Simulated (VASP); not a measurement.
# NbCu (Fm-3m) in VASP: reference runs, part 2 of 3

VASP 6.6.1. The steps go on from the part before.

## 3. Single point, PBE (atoms moved at random, drawn with an rms of 0.05 Å)

INCAR

```
SYSTEM = NbCu
  PREC = Accurate
  ENCUT = 520
  EDIFF = 1E-7
  ISMEAR = -1
  SIGMA = 0.05
  LREAL = .FALSE.
  LASPH = .TRUE.
  NELM = 80
  ALGO = Normal
  ISIF = 2
  LWAVE = .FALSE.
  LCHARG = .FALSE.
  GGA = PE
  NBANDS = 19
```

KPOINTS

```
Automatic mesh
0
G
  9 9 9
  0 0 0
```

POSCAR

```
NbCu
1.0
    0.0000000000      2.5622100000      2.5622100000
    2.5622100000      0.0000000000      2.5622100000
    2.5622100000      2.5622100000      0.0000000000
Nb Cu
1 1
Direct
   -0.0043120000     -0.0053600000      0.0038480000
    0.4939340000      0.4882300000      0.5027310000
```

Potentials or basis: VASP PAW PBE potentials, release 64 (Nb_sv, Cu).

Started as:

```sh
$ cat potpaw_PBE.64/Nb_sv/POTCAR potpaw_PBE.64/Cu/POTCAR > POTCAR
$ mpirun -np 1 vasp_std > vasp.out
```

OUTCAR:

```text
SYSTEM = NbCu
   PREC = Accurate
   ENCUT = 520
   EDIFF = 1E-7
   ISMEAR = -1
   LREAL = .FALSE.
   LASPH = .TRUE.
   NELM = 80
   ISIF = 2
   GGA = PE

 ion  position               nearest neighbor table
   1  0.996  0.995  0.004-   2 2.54   2 2.54   2 2.56   2 2.57   2 2.58   2 2.58
   2  0.494  0.488  0.503-   1 2.54   1 2.54   1 2.56   1 2.57   1 2.58   1 2.58

  LATTYP: Found a face centered cubic cell.
 ALAT       =     5.1244200000

  Lattice vectors:

 A1 = (   0.0000000000,   2.5622100000,   2.5622100000)
 A2 = (   2.5622100000,   0.0000000000,   2.5622100000)
 A3 = (   2.5622100000,   2.5622100000,   0.0000000000)

Analysis of symmetry for initial positions (statically):
=====================================================================
 Subroutine PRICEL returns:
 Original cell was already a primitive cell.

 Routine SETGRP: Setting up the symmetry group for a
 face centered cubic supercell.

 Subroutine GETGRP returns: Found  1 space group operations
 (whereof  1 operations were pure point group operations)
 out of a pool of 48 trial point group operations.

The static configuration has the point symmetry C_1 .

Analysis of symmetry for dynamics (positions and initial velocities):
=====================================================================
 Subroutine PRICEL returns:
 Original cell was already a primitive cell.

 Routine SETGRP: Setting up the symmetry group for a
 face centered cubic supercell.

 Subroutine GETGRP returns: Found  1 space group operations
 (whereof  1 operations were pure point group operations)
 out of a pool of 48 trial point group operations.

The dynamic configuration has the point symmetry C_1 .

 Subroutine INISYM returns: Found  1 space group operations
 (whereof  1 operations are pure point group operations),
 and found     1 'primitive' translations

----------------------------------------------------------------------------------------

                                     Primitive cell

  volume of cell :      33.6414

  direct lattice vectors                    reciprocal lattice vectors
     0.000000000  2.562210000  2.562210000    -0.195144036  0.195144036  0.195144036
     2.562210000  0.000000000  2.562210000     0.195144036 -0.195144036  0.195144036
     2.562210000  2.562210000  0.000000000     0.195144036  0.195144036 -0.195144036

  length of vectors
     3.623512132  3.623512132  3.623512132     0.337999385  0.337999385  0.337999385

  position of ions in fractional coordinates (direct lattice)
     0.995688000  0.994640000  0.003848000
     0.493934000  0.488230000  0.502731000

  ion indices of the primitive-cell ions
   primitive index   ion index
                 1           1
                 2           2

----------------------------------------------------------------------------------------

 KPOINTS: Automatic mesh

Automatic generation of k-mesh.
 Grid dimensions read from file:
 generate k-points for:    9    9    9

 Generating k-lattice:

  Cartesian coordinates                     Fractional coordinates (reciprocal lattice)
    -0.021682671  0.021682671  0.021682671     0.111111111  0.000000000  0.000000000
     0.021682671 -0.021682671  0.021682671     0.000000000  0.111111111  0.000000000
     0.021682671  0.021682671 -0.021682671     0.000000000  0.000000000  0.111111111

  Length of vectors
     0.037555487  0.037555487  0.037555487

  Shift w.r.t. Gamma in fractional coordinates (k-lattice)
     0.000000000  0.000000000  0.000000000

 Subroutine IBZKPT returns following result:
 ===========================================

 Found    365 irreducible k-points:

 Following reciprocal coordinates:
            Coordinates               Weight
  0.000000  0.000000  0.000000      1.000000
  0.111111  0.000000  0.000000      2.000000
  0.000000  0.111111  0.000000      2.000000
  0.000000  0.000000  0.111111      2.000000
  0.111111  0.111111  0.111111      2.000000
  0.222222  0.000000  0.000000      2.000000
[... 16 lines left out ...]
  0.111111  0.000000  0.222222      2.000000
  0.111111  0.111111 -0.111111      2.000000
 [... further k-points ...]
   k-points           NKPTS =    365   k-points in BZ     NKDIM =    365   number of bands    NBANDS=     19
   number of dos      NEDOS =    301   number of ions     NIONS =      2
   total plane-waves  NPLWV =  21952
   dimension x,y,z NGX =    28 NGY =   28 NGZ =   28
   dimension x,y,z NGXF=    56 NGYF=   56 NGZF=   56
   ions per type =               1   1
   NGX,Y,Z   is equivalent  to a cutoff of  12.85, 12.85, 12.85 a.u.
   NGXF,Y,Z  is equivalent  to a cutoff of  25.69, 25.69, 25.69 a.u.
 SYSTEM =  NbCu
   PREC   = accura    normal or accurate (medium, high low for compatibility)
   ISTART =      0    job   : 0-new  1-cont  2-samecut
   ICHARG =      2    charge: 1-file 2-atom 10-const
   ISPIN  =      1    spin polarized calculation?
   LNONCOLLINEAR =      F non collinear calculations
   LSORBIT =      F    spin-orbit coupling
   LASPH  =      T    aspherical Exc in radial PAW
   ENCUT  =  520.0 eV  38.22 Ry    6.18 a.u.   6.74  6.74  6.74*2*pi/ulx,y,z
   NELM   =     80;   NELMIN=  2; NELMDL= -5     # of ELM steps
   EDIFF  = 0.1E-06   stopping-criterion for ELM
   LREAL  =      F    real-space projection
   EDIFFG = 0.1E-05   stopping-criterion for IOM
   NSW    =      0    number of steps for IOM
   IBRION =     -1    ionic relax: 0-MD 1-quasi-New 2-CG
   NFREE  =      0    steps in history (QN), initial steepest desc. (CG)
   ISIF   =      2    stress and relaxation
   ISYM   =      2    0-nonsym 1-usesym 2-fastsym
   POTIM  = 0.5000    time-step for ionic-motion
   TEBEG  =    0.0;   TEEND  =   0.0 temperature during run
   PSTRESS=    0.0 pullay stress
   NELECT =      24.0000    total number of electrons
   NUPDOWN=      -1.0000    fix difference up-down
   EMIN   =  10.00;   EMAX   =-10.00  energy-range for DOS
   EFERMI =   0.00;   METHOD = LEGACY
   ISMEAR =    -1;   SIGMA  =   0.05  broadening in eV -4-tet -1-fermi 0-gaus
   EFERMI_NEDOS =   21; number of points for ismear=-14 and -15
   IALGO  =     38    algorithm
   IMIX   =      4    mixing-type and parameters
     AMIX     =   0.40;   BMIX     =  1.00
     AMIX_MAG =   1.60;   BMIX_MAG =  1.00
  volume/ion in A,a.u.               =      16.82       113.51
  Fermi-wavevector in a.u.,A,eV,Ry     =   1.462808  2.764305 29.113827  2.139806
  Thomas-Fermi vector in A             =   2.578977
   LORBIT       =      0    0 simple, 1 ext, 2 COOP (PROOUT), +10 PAW based schemes
   GGA     = PE    functional components
   LHFCALC =     F    Hartree Fock is set to
   AEXX    =    0.0000 exact exchange contribution
   IVDW    =     0    specifies the selected vdW correction
   LEPSILON=     F    determine dielectric tensor
   LRPA    =     F    only Hartree local field effects (RPA)
 non-spin polarized calculation
  energy-cutoff  :      520.00
  volume of cell :       33.64
 maximum number of plane-waves:       917
   NGX = 13   NGY = 13   NGZ = 13

 number of electron      24.0000000 magnetization

 Free energy of the ion-electron system (eV)
  ---------------------------------------------------
  ext. energy  EPLUGINS =         0.00000000
  ---------------------------------------------------
  free energy    TOTEN  =       -12.47593818 eV

  energy without entropy =      -12.45064386  energy(sigma->0) =      -12.46329102

 E-fermi :   8.4105     XC(G=0): -11.9138

 val. band max:        8.4036538479   @ k =  -0.4444  -0.1111   0.2222
 cond. band min:       8.4287103423   @ k =   0.4444   0.0000  -0.4444
 fundamental gap:      0.0250564944
 Fermi energy:         8.4105318125

 k-point     1 :       0.0000    0.0000    0.0000
  band No.  band energies     occupation
      1     -46.7110      2.00000
      2     -22.6509      2.00000
      3     -22.6507      2.00000
      4     -22.6505      2.00000
      5       1.3742      2.00000
      6       4.1332      2.00000
[... 11 lines left out ...]
     18      17.2815      0.00000
     19      17.8882      0.00000
[... 485 lines left out ...]
 k-point    24 :       0.1111    0.1111   -0.1111
  band No.  band energies     occupation
      1     -46.7046      2.00000
      2     -22.7154      2.00000
      3     -22.6687      2.00000
      4     -22.6668      2.00000
      5       2.2818      2.00000
      6       4.2828      2.00000
[... 11 lines left out ...]
     18      18.8802      0.00000
     19      19.3314      0.00000

 [... further k-points ...]

------------------------ aborting loop because EDIFF is reached ----------------------------------------

  FORCE on cell =-STRESS in cart. coord.  units (eV):
  Direction    XX          YY          ZZ          XY          YZ          ZX
  --------------------------------------------------------------------------------------
  -------------------------------------------------------------------------------------
  Total        0.0081209     -0.0025704      0.0107119     -0.0023033     -0.0023729     -0.0062612
  in kB        0.3867570     -0.1224147      0.5101576     -0.1096937     -0.1130089     -0.2981905
  external PRESSURE =       0.2581666 kB  Pullay stress =       0.0000000 kB

 VOLUME and BASIS-vectors are now :
 -----------------------------------------------------------------------------
  energy-cutoff  :      520.00
  volume of cell :       33.64
      direct lattice vectors                 reciprocal lattice vectors
     0.000000000  2.562210000  2.562210000    -0.195144036  0.195144036  0.195144036
     2.562210000  0.000000000  2.562210000     0.195144036 -0.195144036  0.195144036
     2.562210000  2.562210000  0.000000000     0.195144036  0.195144036 -0.195144036

 POSITION                                       TOTAL-FORCE (eV/Angst)
 -----------------------------------------------------------------------------------
      2.55834      2.56102      5.09964        -0.101502     -0.038468     -0.109697
      2.53905      2.55367      2.51651         0.101502      0.038468      0.109697
 -----------------------------------------------------------------------------------
    total drift:                                0.000761     -0.000046      0.000092

  FREE ENERGIE OF THE ION-ELECTRON SYSTEM (eV)
  ---------------------------------------------------
  free  energy   TOTEN  =       -12.4759381801 eV

  energy  without entropy=      -12.4506438594  energy(sigma->0) =      -12.46329102
```

stdout:

```text
POSCAR found type information on POSCAR NbCu
 POSCAR found :  2 types and       2 ions
 scaLAPACK will be used
 LDA part: xc-table for (Slater+PW92), standard interpolation
 POSCAR, INCAR and KPOINTS ok, starting setup
 FFT: planning ... GRIDC
 FFT: planning ... GRID_SOFT
 FFT: planning ... GRID
 WAVECAR not read
 entering main loop
```

It took 4.7 min on 1 thread of Intel Xeon Platinum 8375C at 2.90GHz (Ice Lake), shared host; peak memory 0.35 GiB.

What came out:

| Quantity | Value |
| --- | --- |
| Free energy | -12.4759 eV |
| Pressure | 0.0 GPa |
| Largest force | 0.154 eV/Å |
| Band gap on the k mesh | none (metal or under the smearing width) |

Forces on the atoms (eV/Å):
```
Nb  -0.102 -0.038 -0.110
Cu   0.102  0.038  0.110
```

## 4. Equation of state, PBE, 15.81 Å³/atom (volume scaled by 0.94)

INCAR

```
PREC = Accurate
ENCUT = 520
EDIFF = 1E-7
ISMEAR = -1
SIGMA = 0.05
LREAL = False
LASPH = True
NELM = 80
ALGO = Normal
ISIF = 2
LWAVE = False
LCHARG = False
GGA = PE
NBANDS = 19
```

KPOINTS

```
Automatic mesh
0
Gamma
  9 9 9
```

POSCAR

```
NbCu
1.0
    0.0000000000      2.5099053236      2.5099053236
    2.5099053236      0.0000000000      2.5099053236
    2.5099053236      2.5099053236      0.0000000000
Nb Cu
1 1
Direct
    0.0000000000      0.0000000000      0.0000000000
    0.5000000000      0.5000000000      0.5000000000
```

Started as:

```sh
$ cat potpaw_PBE.64/Nb_sv/POTCAR potpaw_PBE.64/Cu/POTCAR > POTCAR
$ mpirun -np 1 vasp_std > vasp.out
```

It took 31 s on 1 thread of Intel Xeon Platinum 8375C at 2.90GHz (Ice Lake), shared host; peak memory 0.16 GiB.

It converged, with:

* Free energy: -12.4169 eV
* Pressure: 10.1 GPa
* Band gap on the k mesh: none (metal or under the smearing width)

## 5. Equation of state, PBE, 16.15 Å³/atom (volume scaled by 0.96)

INCAR

```
SYSTEM = NbCu
PREC     = Accurate       ! precision mode
ENCUT    = 520            ! plane-wave cutoff, eV
EDIFF    = 1E-7           ! SCF threshold, eV
ISMEAR   = -1             ! smearing method
SIGMA    = 0.05           ! smearing width, eV
LREAL    = .FALSE.        ! projectors in reciprocal space
LASPH    = .TRUE.         ! aspherical terms in the spheres
NELM     = 80             ! most SCF steps
ALGO     = Normal         ! electronic algorithm
ISIF     = 2              ! what is computed and relaxed
LWAVE    = .FALSE.        ! write WAVECAR
LCHARG   = .FALSE.        ! write CHGCAR
GGA      = PE             ! functional
NBANDS   = 19             ! bands
```

KPOINTS

```
Automatic mesh
0
G
  9 9 9
  0 0 0
```

POSCAR

```
NbCu
1.0
    0.0000000000      2.5275812956      2.5275812956
    2.5275812956      0.0000000000      2.5275812956
    2.5275812956      2.5275812956      0.0000000000
Nb Cu
1 1
Direct
    0.0000000000      0.0000000000      0.0000000000
    0.5000000000      0.5000000000      0.5000000000
```

Started as:

```sh
$ cat potpaw_PBE.64/Nb_sv/POTCAR potpaw_PBE.64/Cu/POTCAR > POTCAR
$ mpirun -np 1 vasp_std > vasp.out
```

It took 36 s on 1 thread of Intel Xeon Platinum 8375C at 2.90GHz (Ice Lake), shared host; peak memory 0.16 GiB.

Results (log left out):

| Quantity | Value |
| --- | --- |
| Free energy | -12.4518 eV |
| Pressure | 6.4 GPa |
| Band gap on the k mesh | none (metal or under the smearing width) |

(Continued in part 3 of 3.)
